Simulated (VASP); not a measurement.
Level of theory: r2SCAN meta-GGA, VASP's PBE PAW potentials (set 64) (plane waves; VASP).

VASP input:

### INCAR
```
ALGO  =  All
EDIFF  =  1E-6
ENCUT  =  520
ISMEAR  =  0
ISPIN  =  2
ISYM  =  0
LASPH  =  .TRUE.
LCHARG  =  .FALSE.
LMIXTAU  =  .TRUE.
LORBIT  =  10
LREAL  =  .FALSE.
LWAVE  =  .FALSE.
MAGMOM  =  1
METAGGA  =  R2SCAN
NELM  =  200
NUPDOWN  =  1
PREC  =  Normal
SIGMA  =  0.01
SYSTEM  =  Na atom
```

**KPOINTS**
```
kpoints
0
gamma
 1 1 1
```

File POSCAR:
```
Na atom
1
   12.0000000000     0.0000000000     0.0000000000
    0.0000000000    12.5000000000     0.0000000000
    0.0000000000     0.0000000000    13.0000000000
Na
1
Direct
  0.0000000000   0.0000000000   0.0000000000
```

POTCAR, in this order: Na_pv (PBE.64 set). Program: vasp_gam. Read from the step before: WAVECAR.

What VASP printed:

**OSZICAR**
```
       N       E                     dE             d eps       ncg     rms           ort
SDA:   1    -0.246359583130E+01   -0.24636E+01    0.00000E+00     8   0.130E+00   0.000E+00
CGA:   2    -0.247608963117E+01   -0.12494E-01   -0.12481E-01     8   0.244E-01  -0.885E-03
CGA:   3    -0.248232762122E+01   -0.62380E-02   -0.62525E-02     8   0.439E-02  -0.132E-03
CGA:   4    -0.248307021900E+01   -0.74260E-03   -0.74285E-03     8   0.967E-03   0.439E-04
CGA:   5    -0.248333373808E+01   -0.26352E-03   -0.25618E-03     8   0.267E-03   0.765E-04
CGA:   6    -0.248340088424E+01   -0.67146E-04   -0.66739E-04     8   0.696E-04   0.636E-05
CGA:   7    -0.248342776312E+01   -0.26879E-04   -0.30077E-04     8   0.583E-04  -0.171E-04
CGA:   8    -0.248343706711E+01   -0.93040E-05   -0.90769E-05     8   0.144E-04   0.762E-06
SDA:   9    -0.248344098257E+01   -0.39155E-05   -0.39733E-05     8   0.731E-05  -0.447E-05
CGA:  10    -0.248344278636E+01   -0.18038E-05   -0.18300E-05     8   0.237E-05  -0.116E-05
CGA:  11    -0.248344362527E+01   -0.83891E-06   -0.88384E-06     8   0.862E-06  -0.354E-06
   1 F= -.24834436E+01 E0= -.24834436E+01  d E =-.641557E-16  mag=     1.0000
```

OUTCAR:
```
------------------------ aborting loop because EDIFF is reached ----------------------------------------
  FORCE on cell =-STRESS in cart. coord.  units (eV):
  Direction    XX          YY          ZZ          XY          YZ          ZX
  --------------------------------------------------------------------------------------
  Total       -0.0323772     -0.0054948      0.0349089     -0.0000012      0.0000654     -0.0000095
  in kB       -0.0266021     -0.0045147      0.0286822     -0.0000010      0.0000537     -0.0000078
  external PRESSURE =      -0.0008115 kB  Pullay stress =       0.0000000 kB
  volume of cell :     1950.00
      direct lattice vectors                 reciprocal lattice vectors
    12.000000000  0.000000000  0.000000000     0.083333333  0.000000000  0.000000000
     0.000000000 12.500000000  0.000000000     0.000000000  0.080000000  0.000000000
     0.000000000  0.000000000 13.000000000     0.000000000  0.000000000  0.076923077
 POSITION                                       TOTAL-FORCE (eV/Angst)
 -----------------------------------------------------------------------------------
      0.00000      0.00000      0.00000         0.000003      0.000001     -0.000001
 -----------------------------------------------------------------------------------
    total drift:                                0.000003      0.000001     -0.000001
  FREE ENERGIE OF THE ION-ELECTRON SYSTEM (eV)
  ---------------------------------------------------
  free  energy   TOTEN  =        -2.4834436253 eV

  energy  without entropy=       -2.4834436253  energy(sigma->0) =       -2.48344363

 total charge

# of ion       s       p       d       tot
------------------------------------------
    1        0.110   5.946   0.000   6.056

 magnetization (x)

# of ion       s       p       d       tot
------------------------------------------
    1        0.110  -0.001   0.000   0.109
```
(Selected blocks of OUTCAR.)

The cell is a free atom in a box.
